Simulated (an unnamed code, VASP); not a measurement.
# H3C2N (liquid acetonitrile at 293 K): VASP beside the unnamed code, part 2 of 3

Aim: how closely do two programs agree when they are given the same cell, functional and k mesh? Of the first pair: The cell is taken from a series of runs on this material, whose earlier steps may have relaxed, scaled, displaced or heated it; both programs get it as it stands.

VASP 6.6.1 and the unnamed code.

So far. Step 2 (VASP: single point, PBE with D4, pair 1): The run ends at a pressure of 0.32 GPa, with forces up to 6.2 eV/Å.

### Step 5. VASP: single point, PBE with D4, pair 2

Level of this step: PBE with D4; plane waves and PAW (C, N, H) (VASP).

With cell and atoms fixed, the geometry can't cause a difference; cores, projectors, grids and the points listed under the comparison can.

Input file INCAR:

```
SYSTEM = H3C2N
PREC = Accurate
ENCUT = 600
EDIFF = 1E-06
NELM = 120
ISMEAR = -1
SIGMA = 0.05
LREAL = Auto
ALGO = Normal
GGA = PE
IVDW = 13
NBANDS = 224
LORBIT = 11
LWAVE = .FALSE.
LCHARG = .FALSE.
ISIF = 2
LASPH = .TRUE.
GGA_COMPAT = .FALSE.
EFERMI = MIDGAP
NCORE = 2
```

Input file POSCAR:

```
H3C2N
1.0
   11.6006200000      0.0000000000      0.0000000000
    0.0000000000     11.6006200000      0.0000000000
    0.0000000000      0.0000000000     11.6006200000
C N H
36 18 54
Direct
    0.8170100000      0.3120700000      0.9173700000
    0.6937500000      0.2944900000      0.9063800000
    0.4654500000      0.0497400000      0.0421300000
    0.5744400000      0.0298100000      0.0998200000
    0.6123700000      0.3491000000      0.2239900000
    0.5157500000      0.4236400000      0.1970700000
    0.8702700000      0.2990900000      0.5609600000
    0.9910800000      0.3261400000      0.5444000000
    0.1128600000      0.0393900000      0.4868100000
    0.0109300000      0.9684300000      0.4732400000
    0.6297000000      0.9831900000      0.4488400000
    0.5050800000      0.9770500000      0.4539000000
    0.9607500000      0.9334600000      0.1524900000
    0.0581400000      0.0106700000      0.1643900000
    0.6697000000      0.7085100000      0.1251200000
    0.5784000000      0.7281000000      0.0420100000
    0.8843300000      0.6154400000      0.4073500000
    0.9922400000      0.6500700000      0.3548500000
    0.1110000000      0.5831300000      0.7125600000
    0.9878000000      0.5665500000      0.7225000000
    0.2163000000      0.6615700000      0.0424000000
    0.1568300000      0.7465400000      0.9730400000
    0.1805500000      0.1726300000      0.8939400000
    0.1562400000      0.2932700000      0.9153000000
    0.6019600000      0.5669300000      0.7195700000
    0.4815000000      0.5578000000      0.6883200000
    0.4119600000      0.2475100000      0.6489800000
    0.5088200000      0.2701800000      0.5734700000
    0.3669600000      0.6691000000      0.3921200000
    0.4900900000      0.6781000000      0.4105900000
[... 72 atom lines left out ...]
    0.2949800000      0.8868800000      0.7942600000
    0.3221000000      0.8753700000      0.6423500000
    0.3659500000      0.7630300000      0.7383400000
    0.8859700000      0.8176100000      0.8115900000
    0.7497300000      0.8828900000      0.7734300000
    0.8489600000      0.8396900000      0.6635900000
```

Input file KPOINTS:

```
Automatic mesh
0
Gamma
1 1 1
0 0 0
```

Potentials, in the order of the species: C, N and H (PBE family, release 64).

On the command line:

```console
> mpirun -np 8 vasp_gam
```

Numbers of over 12 decimals in the logs are rounded to 6 here.

Output:

```text
[... set-up lines as in an earlier step ...]
 entering main loop
       N       E                     dE             d eps       ncg     rms          rms(c)
DAV:   1     0.226754227416E+04    0.22675E+04   -0.14887E+05   456   0.127E+03
DAV:   2    -0.406510325785E+03   -0.26741E+04   -0.25400E+04   592   0.279E+02
DAV:   3    -0.724305320699E+03   -0.31779E+03   -0.31510E+03   576   0.984E+01
DAV:   4    -0.733098029752E+03   -0.87927E+01   -0.87541E+01   552   0.194E+01
[...]
DAV:  18    -0.665448459834E+03    0.21392E-05   -0.12124E-05   544   0.917E-03    0.496E-03
DAV:  19    -0.665448458193E+03    0.16403E-05   -0.15305E-06   400   0.418E-03    0.256E-03
DAV:  20    -0.665448457368E+03    0.82585E-06   -0.10176E-06   360   0.361E-03
   1 F= -.66967431E+03 E0= -.66967431E+03  d E =0.000000E+00
```

Parts of OUTCAR (step 5):

```text
  FREE ENERGIE OF THE ION-ELECTRON SYSTEM (eV)
  ---------------------------------------------------
  free  energy   TOTEN  =      -669.6743133344 eV

  energy  without entropy=     -669.6743133344  energy(sigma->0) =     -669.67431333

[... 1 part as in an earlier step ...]
```

The run ends at a pressure of -0.15 GPa, with forces up to 0.39 eV/Å.

### Step 6. The unnamed code: single point, PBE with D4, pair 2

The same cell, functional, mesh and smearing now go to the unnamed code, which takes its cutoff from its data sets.

The cell is taken from a series of runs on this material, whose earlier steps may have relaxed, scaled, displaced or heated it; both programs get it as it stands.

Input file input.yaml:

```yaml
crystal:
  lattice:
    - [11.60062, 0.0, 0.0]
    - [0.0, 11.60062, 0.0]
    - [0.0, 0.0, 11.60062]
  atoms:
    - { symbol: C, position: [0.81701, 0.31207, 0.91737] }
    - { symbol: C, position: [0.69375, 0.29449, 0.90638] }
    - { symbol: "N", position: [0.59484, 0.281, 0.89702] }
    - { symbol: H, position: [0.84105, 0.32242, 0.00844] }
    - { symbol: H, position: [0.86327, 0.23795, 0.88073] }
    - { symbol: H, position: [0.84295, 0.39012, 0.87029] }
    - { symbol: C, position: [0.46545, 0.04974, 0.04213] }
    - { symbol: C, position: [0.57444, 0.02981, 0.09982] }
    - { symbol: "N", position: [0.66217, 0.01423, 0.1457] }
    - { symbol: H, position: [0.47424, 0.12469, 0.9848] }
    - { symbol: H, position: [0.44341, 0.97332, 0.99088] }
    - { symbol: H, position: [0.39698, 0.06551, 0.10563] }
    - { symbol: C, position: [0.61237, 0.3491, 0.22399] }
    - { symbol: C, position: [0.51575, 0.42364, 0.19707] }
    - { symbol: "N", position: [0.43784, 0.48336, 0.17687] }
    - { symbol: H, position: [0.69482, 0.3923, 0.20649] }
    - { symbol: H, position: [0.60969, 0.32528, 0.31575] }
    - { symbol: H, position: [0.60859, 0.27055, 0.17141] }
    - { symbol: C, position: [0.87027, 0.29909, 0.56096] }
    - { symbol: C, position: [0.99108, 0.32614, 0.5444] }
    - { symbol: "N", position: [0.08817, 0.34746, 0.53143] }
    - { symbol: H, position: [0.82708, 0.37112, 0.60445] }
    - { symbol: H, position: [0.82752, 0.28407, 0.47801] }
    - { symbol: H, position: [0.86243, 0.22165, 0.61488] }
    - { symbol: C, position: [0.11286, 0.03939, 0.48681] }
    - { symbol: C, position: [0.01093, 0.96843, 0.47324] }
    - { symbol: "N", position: [0.92884, 0.91186, 0.46301] }
    - { symbol: H, position: [0.19192, 0.98965, 0.47102] }
    - { symbol: H, position: [0.11106, 0.11107, 0.42519] }
    - { symbol: H, position: [0.11467, 0.07487, 0.57452] }
    - { symbol: C, position: [0.6297, 0.98319, 0.44884] }
    - { symbol: C, position: [0.50508, 0.97705, 0.4539] }
    - { symbol: "N", position: [0.4051, 0.97144, 0.45843] }
    - { symbol: H, position: [0.65734, 0.00938, 0.36215] }
    - { symbol: H, position: [0.66105, 0.04591, 0.51224] }
    - { symbol: H, position: [0.6665, 0.89817, 0.46779] }
    - { symbol: C, position: [0.96075, 0.93346, 0.15249] }
    - { symbol: C, position: [0.05814, 0.01067, 0.16439] }
    - { symbol: "N", position: [0.13691, 0.07206, 0.17293] }
    - { symbol: H, position: [0.87918, 0.98031, 0.16356] }
    - { symbol: H, position: [0.96335, 0.89424, 0.06636] }
    - { symbol: H, position: [0.96674, 0.86522, 0.21781] }
    - { symbol: C, position: [0.6697, 0.70851, 0.12512] }
    - { symbol: C, position: [0.5784, 0.7281, 0.04201] }
    - { symbol: "N", position: [0.50548, 0.74515, 0.97545] }
    - { symbol: H, position: [0.71328, 0.79051, 0.14346] }
    - { symbol: H, position: [0.6336, 0.67501, 0.20595] }
    - { symbol: H, position: [0.73234, 0.64626, 0.09106] }
    - { symbol: C, position: [0.88433, 0.61544, 0.40735] }
    - { symbol: C, position: [0.99224, 0.65007, 0.35485] }
    - { symbol: "N", position: [0.07827, 0.67732, 0.31129] }
    - { symbol: H, position: [0.89718, 0.59516, 0.49887] }
    - { symbol: H, position: [0.82041, 0.68489, 0.40138] }
    - { symbol: H, position: [0.85133, 0.5386, 0.36301] }
    - { symbol: C, position: [0.111, 0.58313, 0.71256] }
    - { symbol: C, position: [0.9878, 0.56655, 0.7225] }
    - { symbol: "N", position: [0.88877, 0.55246, 0.72951] }
    - { symbol: H, position: [0.13197, 0.67506, 0.7191] }
    - { symbol: H, position: [0.15456, 0.53633, 0.78228] }
    - { symbol: H, position: [0.14209, 0.54844, 0.63035] }
    - { symbol: C, position: [0.2163, 0.66157, 0.0424] }
    - { symbol: C, position: [0.15683, 0.74654, 0.97304] }
    - { symbol: "N", position: [0.10874, 0.81435, 0.91683] }
    - { symbol: H, position: [0.18979, 0.67021, 0.13301] }
    - { symbol: H, position: [0.19423, 0.57455, 0.0119] }
    - { symbol: H, position: [0.30996, 0.67359, 0.03526] }
    - { symbol: C, position: [0.18055, 0.17263, 0.89394] }
    - { symbol: C, position: [0.15624, 0.29327, 0.9153] }
    - { symbol: "N", position: [0.13582, 0.3897, 0.93301] }
    - { symbol: H, position: [0.1115, 0.13498, 0.84103] }
    - { symbol: H, position: [0.26328, 0.16388, 0.84886] }
    - { symbol: H, position: [0.18471, 0.12604, 0.9763] }
    - { symbol: C, position: [0.60196, 0.56693, 0.71957] }
    - { symbol: C, position: [0.4815, 0.5578, 0.68832] }
    - { symbol: "N", position: [0.38481, 0.5514, 0.66288] }
    - { symbol: H, position: [0.65261, 0.59519, 0.64494] }
    - { symbol: H, position: [0.61204, 0.62959, 0.78975] }
    - { symbol: H, position: [0.63425, 0.48308, 0.7488] }
    - { symbol: C, position: [0.41196, 0.24751, 0.64898] }
    - { symbol: C, position: [0.50882, 0.27018, 0.57347] }
    - { symbol: "N", position: [0.58709, 0.2877, 0.51347] }
    - { symbol: H, position: [0.37958, 0.16016, 0.63228] }
    - { symbol: H, position: [0.44096, 0.25417, 0.73897] }
    - { symbol: H, position: [0.34315, 0.31058, 0.63312] }
    - { symbol: C, position: [0.36696, 0.6691, 0.39212] }
    - { symbol: C, position: [0.49009, 0.6781, 0.41059] }
    - { symbol: "N", position: [0.58916, 0.68511, 0.4244] }
    - { symbol: H, position: [0.32725, 0.6257, 0.46625] }
    - { symbol: H, position: [0.32927, 0.75529, 0.38237] }
    - { symbol: H, position: [0.3507, 0.61829, 0.31393] }
    - { symbol: C, position: [0.13769, 0.36596, 0.23737] }
    - { symbol: C, position: [0.01501, 0.38004, 0.2188] }
    - { symbol: "N", position: [0.91617, 0.39032, 0.20546] }
    - { symbol: H, position: [0.16252, 0.27699, 0.21626] }
    - { symbol: H, position: [0.18668, 0.42544, 0.18261] }
    - { symbol: H, position: [0.15775, 0.38294, 0.32833] }
    - { symbol: C, position: [0.35614, 0.85662, 0.72869] }
    - { symbol: C, position: [0.46702, 0.91272, 0.74149] }
    - { symbol: "N", position: [0.55581, 0.95833, 0.75018] }
    - { symbol: H, position: [0.29498, 0.88688, 0.79426] }
    - { symbol: H, position: [0.3221, 0.87537, 0.64235] }
    - { symbol: H, position: [0.36595, 0.76303, 0.73834] }
    - { symbol: C, position: [0.8415, 0.87515, 0.75105] }
    - { symbol: C, position: [0.89432, 0.98808, 0.75393] }
    - { symbol: "N", position: [0.93642, 0.07902, 0.75557] }
    - { symbol: H, position: [0.88597, 0.81761, 0.81159] }
    - { symbol: H, position: [0.74973, 0.88289, 0.77343] }
    - { symbol: H, position: [0.84896, 0.83969, 0.66359] }
kpoints:
  mp_grid: { grid: [1, 1, 1] }
hamiltonian:
  xc: pbe
  dispersion: d4
scf:
  occupations: { method: fermi_dirac, width: 0.05 }
output:
  forces: true
  stress: true
  populations: true
  dos:
    method: { smearing: { sigma: 0.15 } }
    de: 0.1
    projected: { site_lists: { C: [C], H: [H], "N": ["N"] } }
  eigenvalues: true
  write_density: true
  write_potential: true
  volumetric_format: npy
```

On the command line:

```console
> dft run input.yaml --threads 4 --pin off --max-ram 8192MiB --backend cpu --events-out ev --progress --plain --runs-dir out
```

Output:

```text
[...]
Crystal: 108 atoms, lattice volume = 1561.146 Å³
Basis set: ecut = 420 eV, 30551 PW (Γ), exchange–correlation on 160×160×160 points (8 copies of the dense FFT grid, shifted against one another)
Bands: 252, of which v1, the nominal top of the filled ones, is band 144 counted from 1 (143 counted from 0)
Symmetry: 1 space group operations
[...]
k-points: 1
[...]
P = ⅓ Tr σ = -0.2894 GPa (-2.894 kbar)
--- Band table (eV) ---
  k-point 0: bands = [... 140 lower, -4.0161, -3.9828, -3.9594, -3.9352, 2.6061, 2.9027, 2.9666, 2.9712, ... 104 higher]
--- Löwdin populations: 108 sites ---
  site symbol       q [e]
     0      C      4.4901
     1      C      3.7661
     2      N      5.2350
     3      H      0.7496
     4      H      0.7521
     5      H      0.7526
     6      C      4.4889
     7      C      3.7543
[...]
104      N      5.2496
   105      H      0.7520
   106      H      0.7449
   107      H      0.7499
  spilling = 0.016209 (of n_electrons = 288.000000)
```

It took 15 s on 4 threads of Arm Neoverse V1, shared host; peak memory 1.5 GiB.

### Step 7. Differences

The two programs side by side:

```csv
quantity,unnamed code,VASP,difference
pressure (GPa),-0.29,-0.15,-0.14
gap on the k mesh (eV),6.541,6.553,-0.012
```

Forces on 9 of the 108 atoms, those with the largest forces and the largest differences (eV/Å; atoms numbered as in POSCAR):

```csv
atom,"unnamed code x, y, z","VASP x, y, z"
C6,"0.007, -0.006, 0.001","0.304, -0.235, 0.078"
C14,"-0.007, -0.005, -0.002","-0.305, -0.239, -0.034"
C28,"0.003, 0.000, 0.001","-0.298, -0.068, 0.232"
N39,"-0.008, 0.006, -0.002","-0.306, 0.235, -0.078"
N41,"-0.004, 0.001, 0.003","-0.317, -0.215, -0.037"
N43,"0.006, 0.007, -0.002","0.305, 0.242, 0.030"
N45,"0.001, 0.000, -0.001","0.330, 0.104, -0.168"
N48,"0.001, 0.002, -0.001","-0.077, 0.374, 0.067"
N49,"0.006, -0.002, 0.003","-0.365, -0.027, -0.095"
```

The forces differ by 127 meV/Å r.m.s., where the r.m.s. force is 0.003 eV/Å in the unnamed code and 0.127 eV/Å in VASP: the atoms lie near their places of rest in the unnamed code, so a percentage would say little (all taken over all components). A gap on the mesh is an upper bound, since the band edges may lie between its points.

(Continued in part 3 of 3.)

[Lines on the potential files, build, host, timing and source positions are cut from VASP's logs without a mark.]

[Logs are printed without paths, hosts, clocks, repeated set-up lines and the standing remarks that a program may print on its own settings, such as how far it seeks lower states.]

[Hosts, paths, dates, database ids (printed as entryN), source tags and the programs' standing remarks are cut or masked in the printed files.]

[VASP runs that did not converge can be left out without a line of their own.]
